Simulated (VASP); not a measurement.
Computed with PBEsol GGA, VASP's PBE PAW potentials (set 64) (plane waves; VASP).

VASP ran on this input.

KPOINTS:
```
Automatic mesh
0
Gamma
5 7 7
```

INCAR:
```
SYSTEM = BAs
PREC = Accurate; ENCUT = 620; LREAL = .False.
LASPH = .True.
EDIFF = 1E-6; NELM = 100; ALGO = Normal
LMAXMIX = 4
ISMEAR = 0; SIGMA = 0.05
GGA = PS
IBRION = 2; NSW = 30; ISIF = 3
EDIFFG = -0.01
LWAVE = .False.; LCHARG = .False.
LATTICE_CONSTRAINTS = .FALSE. .FALSE. .TRUE.
```

### POSCAR
```
BAs
1
    4.6776614848     0.0000000000     0.0000000000
    0.0000000000     3.3130270503     0.0000000000
    0.0000000000     0.0000000000     3.4347300848
B As
2 2
Direct
  0.0000000000   0.0000000000   1.0000000000
  0.5000000000   0.5000000000   0.5000000000
  0.2500000000   1.0000000000   0.5000000000
  0.7500000000   0.5000000000   0.0000000000
```

POTCAR, in this order: B As (PBE.64 set). Program: vasp_std.

What VASP printed:

**OSZICAR**
```
       N       E                     dE             d eps       ncg     rms          rms(c)
DAV:   1     0.524990728858E+02    0.52499E+02   -0.78835E+03  1152   0.137E+03
DAV:   2    -0.221557667871E+02   -0.74655E+02   -0.68984E+02  1640   0.186E+02
DAV:   3    -0.256169065054E+02   -0.34611E+01   -0.34231E+01  1536   0.426E+01
DAV:   4    -0.256566355508E+02   -0.39729E-01   -0.39604E-01  1432   0.444E+00
DAV:   5    -0.256574017029E+02   -0.76615E-03   -0.76509E-03  1504   0.513E-01    0.710E+00
DAV:   6    -0.245101556356E+02    0.11472E+01   -0.21612E+00  1392   0.890E+00    0.358E+00
DAV:   7    -0.243636865134E+02    0.14647E+00   -0.38799E-01  1648   0.382E+00    0.127E+00
DAV:   8    -0.243442716514E+02    0.19415E-01   -0.35088E-02  1360   0.133E+00    0.172E-01
DAV:   9    -0.243444078724E+02   -0.13622E-03   -0.15202E-03  1440   0.304E-01    0.734E-02
DAV:  10    -0.243445159929E+02   -0.10812E-03   -0.35341E-04  1424   0.116E-01    0.247E-02
DAV:  11    -0.243445187276E+02   -0.27347E-05   -0.34357E-05  1532   0.450E-02    0.153E-02
DAV:  12    -0.243445181036E+02    0.62407E-06   -0.33045E-06  1336   0.120E-02
   1 F= -.24344518E+02 E0= -.24344518E+02  d E =-.243445E+02
       N       E                     dE             d eps       ncg     rms          rms(c)
DAV:   1    -0.243539168083E+02   -0.93981E-02   -0.14181E+00  1356   0.918E+00    0.579E-01
DAV:   2    -0.243500808972E+02    0.38359E-02   -0.60943E-02  1376   0.189E+00    0.340E-01
DAV:   3    -0.243457460188E+02    0.43349E-02   -0.92829E-03  1420   0.705E-01    0.632E-02
DAV:   4    -0.243457603872E+02   -0.14368E-04   -0.99568E-04  1360   0.229E-01    0.537E-02
DAV:   5    -0.243457477133E+02    0.12674E-04   -0.47595E-05  1488   0.448E-02    0.184E-02
DAV:   6    -0.243457470962E+02    0.61704E-06   -0.27565E-06  1208   0.129E-02
   2 F= -.24345747E+02 E0= -.24345747E+02  d E =-.122899E-02
       N       E                     dE             d eps       ncg     rms          rms(c)
DAV:   1    -0.243568045907E+02   -0.11057E-01   -0.32390E-01  1348   0.438E+00    0.274E-01
DAV:   2    -0.243559149690E+02    0.88962E-03   -0.14056E-02  1368   0.907E-01    0.168E-01
DAV:   3    -0.243549066613E+02    0.10083E-02   -0.19399E-03  1424   0.322E-01    0.321E-02
DAV:   4    -0.243548992313E+02    0.74300E-05   -0.23045E-04  1356   0.109E-01    0.237E-02
DAV:   5    -0.243548953671E+02    0.38642E-05   -0.10803E-05  1464   0.217E-02    0.707E-03
DAV:   6    -0.243548951655E+02    0.20160E-06   -0.74888E-07   784   0.683E-03
   3 F= -.24354895E+02 E0= -.24354895E+02  d E =-.103771E-01
       N       E                     dE             d eps       ncg     rms          rms(c)
DAV:   1    -0.243550889738E+02   -0.19361E-03   -0.44817E-03  1280   0.544E-01    0.368E-02
DAV:   2    -0.243550439922E+02    0.44982E-04   -0.11127E-04  1456   0.789E-02    0.228E-02
DAV:   3    -0.243550256769E+02    0.18315E-04   -0.53106E-05  1340   0.489E-02    0.615E-03
DAV:   4    -0.243550256810E+02   -0.41937E-08   -0.44021E-06  1304   0.161E-02
   4 F= -.24355026E+02 E0= -.24355026E+02  d E =-.130516E-03
```

File OUTCAR:
```
------------------------ aborting loop because EDIFF is reached ----------------------------------------
  FORCE on cell =-STRESS in cart. coord.  units (eV):
  Direction    XX          YY          ZZ          XY          YZ          ZX
  --------------------------------------------------------------------------------------
  Total        2.2959539      2.7321074      0.0048872      0.0000000      0.0000000      0.0000000
  in kB       69.7614481     83.0137594      0.1484938      0.0000000      0.0000000      0.0000000
  external PRESSURE =      50.9745671 kB  Pullay stress =       0.0000000 kB
  volume of cell :       52.73
      direct lattice vectors                 reciprocal lattice vectors
     4.677661485  0.000000000  0.000000000     0.213782037  0.000000000  0.000000000
     0.000000000  3.313027050  0.000000000     0.000000000  0.301838767  0.000000000
     0.000000000  0.000000000  3.402549805     0.000000000  0.000000000  0.293897241
  FREE ENERGIE OF THE ION-ELECTRON SYSTEM (eV)
  ---------------------------------------------------
  free  energy   TOTEN  =       -24.3550256810 eV

  energy  without entropy=      -24.3550256810  energy(sigma->0) =      -24.35502568

 reached required accuracy - stopping structural energy minimisation
```
(Selected blocks of OUTCAR.)

CONTCAR:
```
BAs
   1.00000000000000
     4.6776614847999998    0.0000000000000000    0.0000000000000000
     0.0000000000000000    3.3130270503000001    0.0000000000000000
     0.0000000000000000    0.0000000000000000    3.4025498047884040
  B               As
     2     2
Direct
     0.0014650338561816    0.0000000000000000    1.0000000000000000
     0.5014650338561816    0.5000000000000000    0.5000000000000000
     0.2485349661438184    0.0000000000000000    0.5000000000000000
     0.7485349661438184    0.5000000000000000    0.0000000000000000
```

The compound is BAs in the zinc blende structure. This cell is a film held at an in-plane strain of -2 % and -2 %. Symmetry was kept, so distortions that lower it aren't found.
